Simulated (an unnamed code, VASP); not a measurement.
## InSn2SbH2 (H-SnSn-H chair under honeycomb InSb, AC): VASP beside the unnamed code

Aim: how closely do two programs agree when they are given the same cell, functional and k mesh? The cell is taken from a series of runs on this material, whose earlier steps may have relaxed, scaled, displaced or heated it; both programs get it as it stands.

Program: the unnamed code. Level of theory: plane waves, with VASP 6.6.1 beside it; PBEsol with D3(BJ). Results are calculated unless marked as measured.

### 1. Set-up

The cell holds 6 atoms: 2 H, 2 Sn, 1 Sb and 1 In. Cell: a = 4.584 Å, b = 4.584 Å, c = 25.786 Å, α = 90.0°, β = 90.0°, γ = 120.0°. Vacuum lies along c.

### 2. VASP: single point, PBEsol with D3(BJ)

With cell and atoms fixed, the geometry can't cause a difference; cores, projectors, grids and the points listed under the comparison can.

Lines of VASP's logs that name or quote its potential files are left out.

Input file INCAR:

```
SYSTEM = InSn2SbH2
PREC = Accurate
ENCUT = 400
EDIFF = 1E-06
NELM = 120
ISMEAR = -1
SIGMA = 0.05
LREAL = .FALSE.
ALGO = Normal
GGA = PS
IVDW = 12
NBANDS = 30
LORBIT = 11
LWAVE = .FALSE.
LCHARG = .FALSE.
ISIF = 2
LDIPOL = .TRUE.
IDIPOL = 3
DIPOL = 0.5 0.5 0.499
LVHAR = .TRUE.
LASPH = .TRUE.
GGA_COMPAT = .FALSE.
EFERMI = MIDGAP
NELMDL = -8
KPAR = 2
```

Input file POSCAR:

```
InSn2SbH2
1.0
    4.5840233623      0.0000000000      0.0000000000
   -2.2920116812      3.9698806833      0.0000000000
    0.0000000000      0.0000000000     25.7859476623
H Sn Sb In
2 2 1 1
Direct
    0.6666666666      0.3333333334      0.3490273120
    0.3333333333      0.6666666667      0.5162991152
    0.6666666666      0.3333333334      0.4159823574
    0.3333333333      0.6666666667      0.4487643020
    0.3333333333      0.6666666667      0.6208703770
    1.0000000000      0.0000000000      0.6509726880
```

Input file KPOINTS:

```
Automatic mesh
0
Gamma
12 12 1
0 0 0
```

The projector-augmented-wave data sets are H, Sn_d, Sb and In_d (PBE family, release 64).

Command:

```sh
$ mpirun -np 2 vasp_std
```

Numbers of over 12 decimals in the logs are rounded to 6 here.

Output:

```text
[banner, memory and clock lines left out]
running    2 mpi-ranks, on    1 nodes
 distrk:  each k-point on    1 cores,    2 groups
 distr:  one band on    1 cores,    1 groups

 POSCAR found type information on POSCAR H SnSbIn
 POSCAR found :  4 types and       6 ions
|                                                                             |
|               ----> ADVICE to this user running VASP <----                  |
|                                                                             |
|     You enforced a specific xc type in the INCAR file but a different       |
|     [... a line on the potential file left out ...]
|     I HOPE YOU KNOW WHAT YOU ARE DOING!                                     |
|                                                                             |

 LDA part: xc-table for (Slater+PW92), standard interpolation
 POSCAR, INCAR and KPOINTS ok, starting setup
 FFT: planning ... GRIDC
 FFT: planning ... GRID_SOFT
 FFT: planning ... GRID
 WAVECAR not read
 entering main loop
       N       E                     dE             d eps       ncg     rms          rms(c)
DAV:   1     0.331351212091E+03    0.33135E+03   -0.18972E+04  1404   0.112E+03
DAV:   2     0.809683752157E+01   -0.32325E+03   -0.31675E+03  1292   0.305E+02
DAV:   3    -0.205709384459E+02   -0.28668E+02   -0.28427E+02  1362   0.125E+02
DAV:   4    -0.217260740236E+02   -0.11551E+01   -0.11529E+01  1416   0.291E+01
DAV:   5    -0.217774373663E+02   -0.51363E-01   -0.51360E-01  1842   0.495E+00
DAV:   6    -0.217783512123E+02   -0.91385E-03   -0.91384E-03  1778   0.594E-01
DAV:   7    -0.217783718454E+02   -0.20633E-04   -0.20633E-04  1786   0.887E-02
DAV:   8    -0.217783726342E+02   -0.78880E-06   -0.78873E-06  1702   0.166E-02    0.641E+00
DAV:   9    -0.211178860129E+02    0.66049E+00   -0.60175E-01  1554   0.755E+00    0.356E+00
DAV:  10    -0.209459383262E+02    0.17195E+00   -0.73624E-01  1442   0.482E+00    0.731E-01
DAV:  11    -0.209450398647E+02    0.89846E-03   -0.95236E-02  1330   0.250E+00    0.458E-01
DAV:  12    -0.209465064377E+02   -0.14666E-02   -0.14483E-02  1440   0.561E-01    0.193E-01
DAV:  13    -0.209478156495E+02   -0.13092E-02   -0.28782E-03  1492   0.268E-01    0.106E-01
DAV:  14    -0.209482951610E+02   -0.47951E-03   -0.52550E-04  1362   0.113E-01    0.474E-02
[...]
DAV:  20    -0.209493233824E+02   -0.37053E-04   -0.22210E-06  1046   0.102E-02    0.209E-03
DAV:  21    -0.209493457256E+02   -0.22343E-04   -0.14309E-06   984   0.549E-03    0.703E-04
DAV:  22    -0.209493551042E+02   -0.93786E-05   -0.39889E-07   964   0.475E-03    0.577E-04
DAV:  23    -0.209493615644E+02   -0.64603E-05   -0.18364E-07   816   0.212E-03    0.313E-04
DAV:  24    -0.209493671432E+02   -0.55788E-05   -0.22423E-07   872   0.186E-03    0.182E-04
DAV:  25    -0.209493704447E+02   -0.33015E-05   -0.97459E-08   798   0.156E-03    0.196E-04
DAV:  26    -0.209493720484E+02   -0.16037E-05   -0.41231E-08   816   0.968E-04    0.115E-04
DAV:  27    -0.209493729636E+02   -0.91523E-06   -0.30574E-08   792   0.107E-03
   1 F= -.21727699E+02 E0= -.21727625E+02  d E =-.146394E-03
```

OUTCAR, selected parts (step 2):

```text
ion  position               nearest neighbor table
   1  0.667  0.333  0.349-   3 1.73
   2  0.333  0.667  0.516-   4 1.74
   3  0.667  0.333  0.416-   1 1.73   4 2.78   4 2.78   4 2.78
   4  0.333  0.667  0.449-   2 1.74   3 2.78   3 2.78   3 2.78
   5  0.333  0.667  0.621-   6 2.76   6 2.76   6 2.76
   6  0.000  0.000  0.651-   5 2.76   5 2.76   5 2.76

  LATTYP: Found a hexagonal cell.
 ALAT       =     4.5840233623
 C/A-ratio  =     5.6251780640

 Subroutine GETGRP returns: Found  6 space group operations
 (whereof  6 operations were pure point group operations)

The static configuration has the point symmetry C_3v.

 Found     19 irreducible k-points:

   k-points           NKPTS =     19   k-points in BZ     NKDIM =     19   number of bands    NBANDS=     30

   dimension x,y,z NGX =    30 NGY =   30 NGZ =  168
   dimension x,y,z NGXF=    60 NGYF=   60 NGZF=  336

   ENCUT  =  400.0 eV  29.40 Ry    5.42 a.u.   7.48  7.48 42.05*2*pi/ulx,y,z

   NELECT =      48.0000    total number of electrons

 k-points in reciprocal lattice and weights: Automatic mesh
   0.00000000  0.00000000  0.00000000       0.007
   0.08333333  0.00000000  0.00000000       0.042
   0.16666667 -0.00000000  0.00000000       0.042
   0.25000000  0.00000000  0.00000000       0.042
   0.33333333  0.00000000  0.00000000       0.042
   0.41666667 -0.00000000  0.00000000       0.042
   0.50000000  0.00000000  0.00000000       0.021
   0.08333333  0.08333333  0.00000000       0.042
   0.16666667  0.08333333  0.00000000       0.083
[...]
0.33333333  0.25000000  0.00000000       0.083
   0.33333333  0.33333333  0.00000000       0.014

 dipolmoment           0.000000      0.000000     -0.068035 electrons x Angstroem

 average (electrostatic) potential at core
       1 -37.4490       2 -37.5251       3-107.9668       4-107.9522       5 -93.6248
       6-102.7842

 E-fermi :  -1.5021

 k-point     1 :       0.0000    0.0000    0.0000
  band No.  band energies     occupation
    ...
     20      -3.6808      2.00000
     21      -2.1253      1.99999
     22      -2.1253      1.99999
     23      -1.7450      1.98460
     24      -1.7450      1.98460
     25      -1.3035      0.03704
     26      -0.9284      0.00002
     27       0.7044      0.00000
     28       1.7260      0.00000
     29       1.7261      0.00000
    ...

 k-point     2 :       0.0833    0.0000    0.0000
  band No.  band energies     occupation
    ...
     20      -3.7742      2.00000
     21      -2.7438      2.00000
     22      -2.4802      2.00000
     23      -2.2438      2.00000
     24      -1.8808      1.99897
     25      -0.6384      0.00000
     26      -0.2494      0.00000
     27       0.7320      0.00000
     28       1.6122      0.00000
     29       1.9030      0.00000
    ...

 k-point     3 :       0.1667   -0.0000    0.0000
  band No.  band energies     occupation
    ...
     20      -4.1455      2.00000
     21      -3.5490      2.00000
     22      -3.0101      2.00000
     23      -2.5261      2.00000
     24      -2.1933      2.00000
     25      -0.1163      0.00000
     26       0.2448      0.00000
     27       0.7618      0.00000
     28       1.7852      0.00000
     29       2.0395      0.00000
    ...

 Edisp (eV)   -0.77833

  Total      -0.11678    -0.11678    -0.16865     0.00000    -0.00000     0.00000
  in kB      -0.39874    -0.39874    -0.57583     0.00000    -0.00000     0.00000
  external pressure =       -0.46 kB  Pullay stress =        0.00 kB

  energy-cutoff  :      400.00
  volume of cell :      469.25
      direct lattice vectors                 reciprocal lattice vectors
     4.584023362  0.000000000  0.000000000     0.218148975  0.125948370  0.000000000
    -2.292011681  3.969880683  0.000000000     0.000000000  0.251896739  0.000000000
     0.000000000  0.000000000 25.785947662     0.000000000  0.000000000  0.038780812

 POSITION                                       TOTAL-FORCE (eV/Angst)
 -----------------------------------------------------------------------------------
      2.29201      1.32329      9.00000         0.000000     -0.000000      0.012687
     -0.00000      2.64659     13.31326         0.000000     -0.000000     -0.008029
      2.29201      1.32329     10.72650         0.000000     -0.000000     -0.016199
     -0.00000      2.64659     11.57181        -0.000000      0.000000      0.011619
     -0.00000      2.64659     16.00973        -0.000000     -0.000000     -0.008765
      0.00000      0.00000     16.78595         0.000000     -0.000000      0.008686
 -----------------------------------------------------------------------------------
    total drift:                                0.000000     -0.000000      0.000793

  FREE ENERGIE OF THE ION-ELECTRON SYSTEM (eV)
  ---------------------------------------------------
  free  energy   TOTEN  =       -21.7276985749 eV

  energy  without entropy=      -21.7275521809  energy(sigma->0) =      -21.72762538

 vacuum level on the upper side and lower side of the slab         2.453         3.129

 total charge
# of ion       s       p       d       tot
------------------------------------------
    1        0.505   0.009   0.000   0.513
    2        0.499   0.010   0.000   0.509
    3        1.121   1.329   9.986  12.436
    4        1.128   1.322   9.984  12.435
    5        1.172   1.274   0.018   2.464
    6        0.926   0.638   9.856  11.419
--------------------------------------------------
tot          5.351   4.581  29.843  39.776

[... 3 further parts left out ...]
```

[end of part 1 of 2]

[Lines on the potential files, build, host, timing and source positions are cut from VASP's logs without a mark.]

[Logs are printed without paths, hosts, clocks, repeated set-up lines and the standing remarks that a program may print on its own settings, such as how far it seeks lower states.]

[Hosts, paths, dates, database ids (printed as entryN), source tags and the programs' standing remarks are cut or masked in the printed files.]

[VASP runs that did not converge can be left out without a line of their own.]
